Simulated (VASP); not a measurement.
# AlRh in VASP: relaxation of the atoms with PBEsol

Aim: the relaxation of the atoms of AlRh with PBEsol.

Everything below comes from runs of VASP 6.6.1. Logs are shortened: lines on timing, memory, paths and dates and some standing lists are left out, and cuts for length are marked.

### 1 The structure

The cell holds a slab with vacuum, 8 atoms: a = 2.972 Å, b = 4.203 Å, c = 20.304 Å, α = 90.00°, β = 90.00°, γ = 90.00°.

The cell was built by a generator and needn't be a form met in nature.

### 2 Relaxation of the atoms, PBEsol

The input, INCAR:

```
SYSTEM = AlRh
PREC = Accurate
ENCUT = 520
EDIFF = 1E-6
ISMEAR = 1
SIGMA = 0.1
LREAL = .False.
LASPH = .True.
NELM = 120
ALGO = Normal
ISIF = 2
LWAVE = .False.
LCHARG = .False.
LDIPOL = .True.
IDIPOL = 3
DIPOL = 0.5 0.5 0.500
GGA = PS
IBRION = 2
NSW = 90
EDIFFG = -0.01
KPAR = 2
```

The input, KPOINTS:

```
regular mesh
0
Gamma
  13 9 1
  0 0 0
```

The input, POSCAR:

```
AlRh
1.0
    2.9717100000      0.0000000000      0.0000000000
    0.0000000000      4.2026325400      0.0000000000
    0.0000000000      0.0000000000     20.3039406300
Rh Al
4 4
Direct
    0.0000000000      0.0000000000      0.3447606600
    0.0000000000      0.5000000000      0.4482519100
    0.0000000000      0.0000000000      0.5517480900
    0.0000000000      0.5000000000      0.6552393400
    0.5000000000      0.5000000000      0.3447606600
    0.5000000000      0.0000000000      0.4482519100
    0.5000000000      0.5000000000      0.5517480900
    0.5000000000      0.0000000000      0.6552393400
```

Potentials or basis: VASP PAW PBE potentials, release 64 (Rh_pv, Al).

The run is started by

```
> cat potpaw_PBE.64/Rh_pv/POTCAR potpaw_PBE.64/Al/POTCAR > POTCAR
> mpirun -np 2 vasp_std > vasp.out
```

OUTCAR:

```text
SYSTEM = AlRh
   PREC = Accurate
   ENCUT = 520
   EDIFF = 1E-6
   ISMEAR = 1
   LREAL = .False.
   LASPH = .True.
   NELM = 120
   ISIF = 2
   GGA = PS
   IBRION = 2
   NSW = 90
   EDIFFG = -0.01

 ion  position               nearest neighbor table
   1  0.000  0.000  0.345-   6 2.57   6 2.57   5 2.57   5 2.57   5 2.57   5 2.57   2 2.97   2 2.97

   2  0.000  0.500  0.448-   5 2.57   5 2.57   6 2.57   6 2.57   6 2.57   6 2.57   7 2.57   7 2.57
                             1 2.97   1 2.97   3 2.97   3 2.97
   3  0.000  0.000  0.552-   8 2.57   8 2.57   7 2.57   7 2.57   7 2.57   7 2.57   6 2.57   6 2.57
                             4 2.97   4 2.97   2 2.97   2 2.97
   4  0.000  0.500  0.655-   7 2.57   7 2.57   8 2.57   8 2.57   8 2.57   8 2.57   3 2.97   3 2.97

   5  0.500  0.500  0.345-   2 2.57   2 2.57   1 2.57   1 2.57   1 2.57   1 2.57   6 2.97   6 2.97

   6  0.500  0.000  0.448-   1 2.57   1 2.57   2 2.57   2 2.57   2 2.57   2 2.57   3 2.57   3 2.57
                             5 2.97   5 2.97   7 2.97   7 2.97
   7  0.500  0.500  0.552-   4 2.57   4 2.57   3 2.57   3 2.57   3 2.57   3 2.57   2 2.57   2 2.57
                             8 2.97   8 2.97   6 2.97   6 2.97
   8  0.500  0.000  0.655-   3 2.57   3 2.57   4 2.57   4 2.57   4 2.57   4 2.57   7 2.97   7 2.97

  LATTYP: Found a simple orthorhombic cell.
 ALAT       =     2.9717100000
 B/A-ratio  =     1.4142135471
 C/A-ratio  =     6.8324098347

  Lattice vectors:

 A1 = (   2.9717100000,   0.0000000000,   0.0000000000)
 A2 = (   0.0000000000,   4.2026325400,   0.0000000000)
 A3 = (   0.0000000000,   0.0000000000,  20.3039406300)

Analysis of symmetry for initial positions (statically):
=====================================================================
 Subroutine PRICEL returns:
 Original cell was already a primitive cell.

 Routine SETGRP: Setting up the symmetry group for a
 simple orthorhombic supercell.

 Subroutine GETGRP returns: Found  8 space group operations
 (whereof  4 operations were pure point group operations)
 out of a pool of  8 trial point group operations.

The static configuration has the point symmetry C_2v.
 The point group associated with its full space group is D_2h.

Analysis of symmetry for dynamics (positions and initial velocities):
=====================================================================
 Subroutine PRICEL returns:
 Original cell was already a primitive cell.

 Routine SETGRP: Setting up the symmetry group for a
 simple orthorhombic supercell.

 Subroutine GETGRP returns: Found  8 space group operations
 (whereof  4 operations were pure point group operations)
 out of a pool of  8 trial point group operations.

The dynamic configuration has the point symmetry C_2v.
 The point group associated with its full space group is D_2h.

 Subroutine INISYM returns: Found  8 space group operations
 (whereof  4 operations are pure point group operations),
 and found     1 'primitive' translations

----------------------------------------------------------------------------------------

                                     Primitive cell

  volume of cell :     253.5760

  direct lattice vectors                    reciprocal lattice vectors
     2.971710000  0.000000000  0.000000000     0.336506590  0.000000000  0.000000000
     0.000000000  4.202632540  0.000000000     0.000000000  0.237946095  0.000000000
     0.000000000  0.000000000 20.303940630     0.000000000  0.000000000  0.049251523

  length of vectors
     2.971710000  4.202632540 20.303940630     0.336506590  0.237946095  0.049251523

  position of ions in fractional coordinates (direct lattice)
     0.000000000  0.000000000  0.344760660
     0.000000000  0.500000000  0.448251910
     0.000000000  0.000000000  0.551748090
     0.000000000  0.500000000  0.655239340
     0.500000000  0.500000000  0.344760660
     0.500000000  0.000000000  0.448251910
     0.500000000  0.500000000  0.551748090
     0.500000000  0.000000000  0.655239340

  ion indices of the primitive-cell ions
   primitive index   ion index
                 1           1
[... 66 lines left out ...]
   ions per type =               4   4
   NGX,Y,Z   is equivalent  to a cutoff of  13.43, 12.66, 13.10 a.u.
   NGXF,Y,Z  is equivalent  to a cutoff of  26.85, 25.32, 26.20 a.u.
 SYSTEM =  AlRh
   PREC   = accura    normal or accurate (medium, high low for compatibility)
   ISTART =      0    job   : 0-new  1-cont  2-samecut
   ICHARG =      2    charge: 1-file 2-atom 10-const
   ISPIN  =      1    spin polarized calculation?
   LNONCOLLINEAR =      F non collinear calculations
   LSORBIT =      F    spin-orbit coupling
   LASPH  =      T    aspherical Exc in radial PAW
   ENCUT  =  520.0 eV  38.22 Ry    6.18 a.u.   5.53  7.81 37.75*2*pi/ulx,y,z
   NELM   =    120;   NELMIN=  2; NELMDL= -5     # of ELM steps
   EDIFF  = 0.1E-05   stopping-criterion for ELM
   LREAL  =      F    real-space projection
   EDIFFG = -.1E-01   stopping-criterion for IOM
   NSW    =     90    number of steps for IOM
   IBRION =      2    ionic relax: 0-MD 1-quasi-New 2-CG
   NFREE  =      1    steps in history (QN), initial steepest desc. (CG)
   ISIF   =      2    stress and relaxation
   ISYM   =      2    0-nonsym 1-usesym 2-fastsym
   POTIM  = 0.5000    time-step for ionic-motion
   TEBEG  =    0.0;   TEEND  =   0.0 temperature during run
   PSTRESS=    0.0 pullay stress
   NELECT =      72.0000    total number of electrons
   NUPDOWN=      -1.0000    fix difference up-down
   EMIN   =  10.00;   EMAX   =-10.00  energy-range for DOS
   EFERMI =   0.00;   METHOD = LEGACY
   ISMEAR =     1;   SIGMA  =   0.10  broadening in eV -4-tet -1-fermi 0-gaus
   EFERMI_NEDOS =   21; number of points for ismear=-14 and -15
   IALGO  =     38    algorithm
   IMIX   =      4    mixing-type and parameters
     AMIX     =   0.40;   BMIX     =  1.00
     AMIX_MAG =   1.60;   BMIX_MAG =  1.00
  volume/ion in A,a.u.               =      31.70       213.90
  Fermi-wavevector in a.u.,A,eV,Ry     =   1.076010  2.033364 15.752789  1.157797
  Thomas-Fermi vector in A             =   2.211882
   LORBIT       =      0    0 simple, 1 ext, 2 COOP (PROOUT), +10 PAW based schemes
   GGA     = PS    functional components
   LHFCALC =     F    Hartree Fock is set to
   AEXX    =    0.0000 exact exchange contribution
   IVDW    =     0    specifies the selected vdW correction
   LEPSILON=     F    determine dielectric tensor
   LRPA    =     F    only Hartree local field effects (RPA)
 conjugate gradient relaxation of ions
 non-spin polarized calculation
 Methfessel and Paxton  Order N= 1 SIGMA  =   0.10
  energy-cutoff  :      520.00
  volume of cell :      253.58
 maximum number of plane-waves:      6887
 NGX is ok and might be reduce to    24
   NGX = 11   NGY = 15   NGZ = 75

--------------------------------------- Ionic step        1  -------------------------------------------

 number of electron      71.9999974 magnetization

 Free energy of the ion-electron system (eV)
  ---------------------------------------------------
  ext. energy  EPLUGINS =         0.00000000
  ---------------------------------------------------
  free energy    TOTEN  =       -54.24822458 eV

  energy without entropy =      -54.24936178  energy(sigma->0) =      -54.24860365

------------------------ aborting loop because EDIFF is reached ----------------------------------------

  FORCE on cell =-STRESS in cart. coord.  units (eV):
  Direction    XX          YY          ZZ          XY          YZ          ZX
  --------------------------------------------------------------------------------------
  -------------------------------------------------------------------------------------
  Total       -5.5903778     -4.8498425     -1.9189562      0.0000000      0.0000000      0.0000000
  in kB      -35.3218594    -30.6429121    -12.1246015      0.0000000      0.0000000      0.0000000
  external PRESSURE =     -26.0297910 kB  Pullay stress =       0.0000000 kB
[... 241 lines left out ...]
 number of electron      71.9999980 magnetization

------------------------ aborting loop because EDIFF is reached ----------------------------------------

 vacuum level on the upper side and lower side of the slab       (xc-potential included)        -0.003        -0.003

  FORCE on cell =-STRESS in cart. coord.  units (eV):
  Direction    XX          YY          ZZ          XY          YZ          ZX
  --------------------------------------------------------------------------------------
  -------------------------------------------------------------------------------------
  Total       -5.6153974     -4.4641569     -0.3024824      0.0000000      0.0000000      0.0000000
  in kB      -35.4799416    -28.2060229     -1.9111838      0.0000000      0.0000000      0.0000000
  external PRESSURE =     -21.8657161 kB  Pullay stress =       0.0000000 kB
[... 23 lines left out ...]
  FREE ENERGIE OF THE ION-ELECTRON SYSTEM (eV)
  ---------------------------------------------------
  free  energy   TOTEN  =       -54.3680411045 eV

  energy  without entropy=      -54.3666797624  energy(sigma->0) =      -54.36758732

 dipolmoment           0.000000      0.000000      0.000000 electrons x Angstroem

--------------------------------------- Ionic step        8  -------------------------------------------

 number of electron      71.9999983 magnetization

 dipolmoment           0.000000      0.000000     -0.000000 electrons x Angstroem

 Free energy of the ion-electron system (eV)
  ---------------------------------------------------
  ext. energy  EPLUGINS =         0.00000000
  ---------------------------------------------------
  free energy    TOTEN  =       -54.36890595 eV

  energy without entropy =      -54.36714432  energy(sigma->0) =      -54.36831874

 E-fermi :   1.7412     XC(G=0):  -6.2453

 val. band max:        1.7381700666   @ k =   0.0769   0.3333   0.0000
 cond. band min:       1.7626177859   @ k =   0.0769   0.3333   0.0000
 fundamental gap:      0.0244477192
 Fermi energy:         1.7412392849

 k-point     1 :       0.0000    0.0000    0.0000
  band No.  band energies     occupation
      1     -44.4798      2.00000
      2     -44.4582      2.00000
      3     -44.3978      2.00000
      4     -44.3825      2.00000
      5     -44.3472      2.00000
      6     -44.3315      2.00000
[... 1093 lines left out ...]
     42       6.3715      0.00000
     43       7.1701      0.00000

 [... further k-points ...]

------------------------ aborting loop because EDIFF is reached ----------------------------------------

 vacuum level on the upper side and lower side of the slab       (xc-potential included)         0.000         0.000

  FORCE on cell =-STRESS in cart. coord.  units (eV):
  Direction    XX          YY          ZZ          XY          YZ          ZX
  --------------------------------------------------------------------------------------
  -------------------------------------------------------------------------------------
  Total       -5.5865782     -4.3328140     -0.0272439      0.0000000      0.0000000      0.0000000
  in kB      -35.2978526    -27.3761549     -0.1721359      0.0000000      0.0000000      0.0000000
  external PRESSURE =     -20.9487145 kB  Pullay stress =       0.0000000 kB
[... 23 lines left out ...]
  FREE ENERGIE OF THE ION-ELECTRON SYSTEM (eV)
  ---------------------------------------------------
  free  energy   TOTEN  =       -54.3689059550 eV

  energy  without entropy=      -54.3671443189  energy(sigma->0) =      -54.36831874

 reached required accuracy - stopping structural energy minimisation

 vacuum level on the upper side and lower side of the slab         6.662         6.662
```

Run time: 11 min. Hardware: 2 MPI ranks of AMD EPYC 9R14 (Zen 4), shared host; peak memory 0.52 GiB.

Results:

- Free energy: -54.3689 eV
- Energy gained by relaxing: 15.1 meV/atom
- Ionic steps: 8
- Largest force after relaxing: 0.010 eV/Å
- Band gap on the k mesh: none (metal or under the smearing width)

Forces on the atoms (eV/Å):
```
Rh   0.000  0.000 -0.008
Rh   0.000  0.000 -0.004
Rh   0.000  0.000  0.004
Rh   0.000  0.000  0.008
Al   0.000  0.000  0.004
Al   0.000  0.000  0.010
Al   0.000  0.000 -0.010
Al   0.000  0.000 -0.004
```

Step by step:
| step | energy change (eV) | largest force (eV/Å) | pressure (GPa) |
| --- | --- | --- | --- |
| 1 | 0.0000 | 0.8617 | -2.60 |
| 2 | -0.0984 | 0.3596 | -2.39 |
| 3 | -0.1143 | 0.1795 | -2.21 |
| 4 | -0.1143 | 0.1948 | -2.20 |
| 5 | -0.1184 | 0.0805 | -2.21 |
| 6 | -0.1187 | 0.0712 | -2.22 |
| 7 | -0.1198 | 0.0490 | -2.19 |
| 8 | -0.1207 | 0.0095 | -2.09 |

Final structure:
```
CELL_PARAMETERS angstrom
2.97171 0.00000 0.00000
0.00000 4.20263 0.00000
0.00000 0.00000 20.30394
ATOMIC_POSITIONS crystal
Rh 0.00000 0.00000 0.34894
Rh 0.00000 0.50000 0.44993
Rh 0.00000 0.00000 0.55007
Rh 0.00000 0.50000 0.65106
Al 0.50000 0.50000 0.34234
Al 0.50000 0.00000 0.44743
Al 0.50000 0.50000 0.55257
Al 0.50000 0.00000 0.65766
```

Caveat: the PAW data sets were made with another functional, which shifts forces and pressure a little.
